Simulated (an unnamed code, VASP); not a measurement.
# SnTe in two plane-wave programs, part 2 of 2

Wanted: the spread between two codes on one cell, functional and k mesh. The cell is generated by rule, not measured, and may not be a known phase. The cell is taken from a series of runs on this material, whose earlier steps may have relaxed, scaled, displaced or heated it; both programs get it as it stands.

VASP 6.6.1 and the unnamed code.

So far: Starting point; VASP: relaxation of cell and atoms, PBEsol, pair 1; the unnamed code: relaxation of cell and atoms, PBEsol, pair 1; Differences.

**5. The unnamed code: relaxation of cell and atoms, PBEsol, pair 2**

Level of this step: the unnamed code beside VASP: Kohn-Sham DFT, plane waves, PBEsol (unnamed code).

The relaxed volume is the usual yardstick between codes: in a stiff, nearly cubic crystal its relative difference is about their pressure difference at one cell divided by the bulk modulus.

The cell is taken from a series of runs on this material, whose earlier steps may have relaxed, scaled, displaced or heated it; both programs get it as it stands.

Input file input.yaml:

```yaml
crystal:
  lattice:
    - [5.3395681622, 3.0337e-06, 0.0]
    - [-2.6697867084, 4.6242001569, 0.0]
    - [0.0, 0.0, 6.3304786783]
  atoms:
    - { symbol: Sn, position: [0.3333333333, 0.6666666667, -0.0621698801] }
    - { symbol: Sn, position: [0.6666666667, 0.3333333333, 0.4378301199] }
    - { symbol: Te, position: [0.3333333333, 0.6666666667, 0.4371698801] }
    - { symbol: Te, position: [0.6666666667, 0.3333333333, 0.9371698801] }
kpoints:
  mp_grid: { grid: [10, 10, 6] }
hamiltonian:
  xc: pbesol
  pseudopotentials: { kind: nc }
scf:
  occupations: { method: fixed }
output:
  forces: true
  stress: true
  eigenvalues: true
relax:
  adjacent_minimum: "off"
  f_tol: 0.001
  max_steps: 60
  cell: { stress_tol: 0.01 }
```

Run with:

```sh
$ dft run input.yaml --threads 4 --pin off --max-ram 7168MiB --backend cpu --events-out ev --progress --plain --runs-dir out
```

Numbers of over 12 decimals in the logs are rounded to 6 here.

The log of the run:

```text
[...]
Crystal: 4 atoms, lattice volume = 156.307 Å³
Basis set: ecut = 1120 eV, 13397 PW (Γ), exchange–correlation on 120×120×144 points (8 copies of the dense FFT grid, shifted against one another)
Bands: 36, of which v1, the nominal top of the filled ones, is band 30 counted from 1 (29 counted from 0)
Symmetry: 12 space group operations
[...]
--- Relaxed structure (3 steps of the walk, 3 accepted, 1 SCFs on fresh bases) ---
[...]
cell:  # Å, volume = 156.2331 Å³
    - [5.337080, 3.032308622773161e-6, 0]
    - [-2.668543, 4.622045, 0]
    - [0, 0, 6.333373]
  atoms:
    - { symbol: Sn, position: [0.333333, 0.666667, -0.062201] }
    - { symbol: Sn, position: [0.666667, 0.333333, 0.437799] }
    - { symbol: Te, position: [0.333333, 0.666667, 0.437201] }
    - { symbol: Te, position: [0.666667, 0.333333, 0.937201] }
[key lines of the parts left out:]
SCF converged after 4 iterations
Free energy (F): -9974.321441 eV
Fermi energy:    7.013651 eV
P = ⅓ Tr σ = -0.0001 GPa (-0.001 kbar)
```

The job ended after 4.4 min (4 threads of Arm Neoverse N1, shared host).

**6. VASP: relaxation of cell and atoms, PBEsol, pair 2**

The same cell, functional and mesh now go to VASP, with its own data sets.

Input file INCAR:

```
SYSTEM = SnTe
PREC = Accurate
ENCUT = 500
EDIFF = 1E-07
NELM = 120
ISMEAR = 0
SIGMA = 0.01
LREAL = .FALSE.
ALGO = Normal
GGA = PS
NBANDS = 26
LORBIT = 11
LWAVE = .FALSE.
LCHARG = .FALSE.
ISIF = 3
IBRION = 2
NSW = 80
EDIFFG = -0.005
LASPH = .TRUE.
GGA_COMPAT = .FALSE.
NELMIN = 4
EFERMI = MIDGAP
KPAR = 2
```

Input file POSCAR:

```
SnTe
1.0
    5.3395680000      0.0000030000      0.0000000000
   -2.6697870000      4.6242000000      0.0000000000
    0.0000000000      0.0000000000      6.3304790000
Sn Te
2 2
Direct
    0.3333333334      0.6666666668      0.9378300994
    0.6666666668      0.3333333334      0.4378300994
    0.3333333334      0.6666666668      0.4371698808
    0.6666666668      0.3333333334      0.9371698808
```

Input file KPOINTS:

```
Automatic mesh
0
Gamma
10 10 6
0 0 0
```

Potentials, in the order of the species: Sn_d and Te (PBE family, release 64).

Run with:

```sh
$ mpirun -np 2 vasp_std
```

The log of the run:

```text
[banner, memory and clock lines left out]
running    2 mpi-ranks, on    1 nodes
[...]
[... a notice as in an earlier step ...]

 LDA part: xc-table for (Slater+PW92), standard interpolation
 POSCAR, INCAR and KPOINTS ok, starting setup
[...]
entering main loop
       N       E                     dE             d eps       ncg     rms          rms(c)
DAV:   1     0.323186436046E+03    0.32319E+03   -0.18389E+04  2914   0.165E+03
DAV:   2     0.262760354933E+02   -0.29691E+03   -0.29225E+03  2940   0.407E+02
DAV:   3    -0.143121712804E+02   -0.40588E+02   -0.39775E+02  3682   0.148E+02
DAV:   4    -0.161070541919E+02   -0.17949E+01   -0.17889E+01  3312   0.317E+01
[...]
DAV:  13    -0.159756674527E+02   -0.25794E-05   -0.31617E-06  2702   0.748E-03    0.116E-02
DAV:  14    -0.159756687069E+02   -0.12542E-05   -0.99761E-07  2800   0.669E-03    0.579E-03
DAV:  15    -0.159756686237E+02    0.83175E-07   -0.14955E-07  2322   0.195E-03
   1 F= -.15975669E+02 E0= -.15975669E+02  d E =-.159757E+02
[...]
DAV:   4    -0.159757112734E+02    0.66834E-05   -0.36850E-05  3152   0.434E-02    0.120E-02
DAV:   5    -0.159757088424E+02    0.24310E-05   -0.40838E-06  3570   0.157E-02    0.324E-03
DAV:   6    -0.159757087954E+02    0.46986E-07   -0.59318E-07  2976   0.663E-03
   2 F= -.15975709E+02 E0= -.15975709E+02  d E =-.401717E-04
 trial-energy change:   -0.000040  1 .order   -0.000039   -0.000108    0.000030
 step:   0.7904(harm=  0.7834)  dis= 0.00003  next Energy=   -15.975712 (dE=-0.433E-04)
[...]
N       E                     dE             d eps       ncg     rms          rms(c)
DAV:   1    -0.159757414620E+02   -0.32620E-04   -0.79286E-04  3416   0.278E-01    0.287E-02
DAV:   2    -0.159757190626E+02    0.22399E-04   -0.46154E-05  3392   0.807E-02    0.146E-02
DAV:   3    -0.159757110576E+02    0.80050E-05   -0.19512E-05  3598   0.473E-02    0.323E-03
DAV:   4    -0.159757112501E+02   -0.19246E-06   -0.17307E-06  3142   0.945E-03    0.245E-03
DAV:   5    -0.159757114042E+02   -0.15412E-06   -0.16319E-07  1956   0.334E-03    0.606E-04
DAV:   6    -0.159757114246E+02   -0.20392E-07   -0.32313E-08  1504   0.165E-03
   3 F= -.15975711E+02 E0= -.15975711E+02  d E =-.428009E-04
[...]
reached required accuracy - stopping structural energy minimisation
```

OUTCAR, selected parts (step 6):

```text
  Total       -0.0022990     -0.0022990      0.0025383      0.0000000      0.0000000      0.0000000
  in kB       -0.0235439     -0.0235439      0.0259952      0.0000000      0.0000000      0.0000000
  external PRESSURE =      -0.0070308 kB  Pullay stress =       0.0000000 kB

 POSITION                                       TOTAL-FORCE (eV/Angst)
 -----------------------------------------------------------------------------------
     -0.00000      3.08278      5.94224         0.000000      0.000000     -0.000780
      2.66977      1.54139      2.77414        -0.000000     -0.000000     -0.000780
     -0.00000      3.08278      2.77003         0.000000     -0.000000      0.000780
      2.66977      1.54139      5.93812        -0.000000      0.000000      0.000780
 -----------------------------------------------------------------------------------
    total drift:                               -0.000001     -0.000000     -0.000130

  FREE ENERGIE OF THE ION-ELECTRON SYSTEM (eV)
  ---------------------------------------------------
  free  energy   TOTEN  =       -15.9757114246 eV

  energy  without entropy=      -15.9757114246  energy(sigma->0) =      -15.97571142

[... 1 part as in an earlier step ...]

[... 3 further parts left out ...]
[key lines of the parts left out:]
E-fermi :   4.8086
```

**7. Differences**

What differs besides the data sets and the points named for the pairs above, as far as they apply: fixed occupations in the unnamed code, narrow Gaussian smearing in VASP; the data sets hold 60 valence electrons in the unnamed code (on norm-conserving files, of PseudoDojo where its log says so) and 40 in VASP. Total energies have different zeros and are not compared.

The two programs side by side:

```csv
quantity,unnamed code,VASP,difference
volume (Å³),156.23,156.45,-0.14 %
"edge a after relaxation, in the typed setting (Å)",5.337,5.340,-0.04 %
"edge c after relaxation, in the typed setting (Å)",6.333,6.336,-0.04 %
```

**8. Outcome**

```json
{
  "difference in edge c after relaxation, in the typed setting (relaxation of cell and atoms, PBEsol, pair 1)": "-0.087 %",
  "difference in volume (relaxation of cell and atoms, PBEsol, pair 2)": "-0.14 %"
}
```

**Reading.** The difference in volume is -0.14 % (relaxation of cell and atoms, PBEsol, pair 2), within the 1.2 % picked in this series as the mark of a large difference, as far as the stopping tolerances let one tell. The data sets hold unlike numbers of valence electrons (60 in the unnamed code and 40 in VASP), so part of the differences may come from the potentials. 1 further pair of this series is not shown here. Such differences can come from data sets, numerical settings and the points named under the comparisons, not from the functional's error against experiment.

[Lines on the potential files, build, host, timing and source positions are cut from VASP's logs without a mark.]

[Logs are printed without paths, hosts, clocks, repeated set-up lines and the standing remarks that a program may print on its own settings, such as how far it seeks lower states.]

[Hosts, paths, dates, database ids (printed as entryN), source tags and the programs' standing remarks are cut or masked in the printed files.]

[VASP runs that did not converge can be left out without a line of their own.]
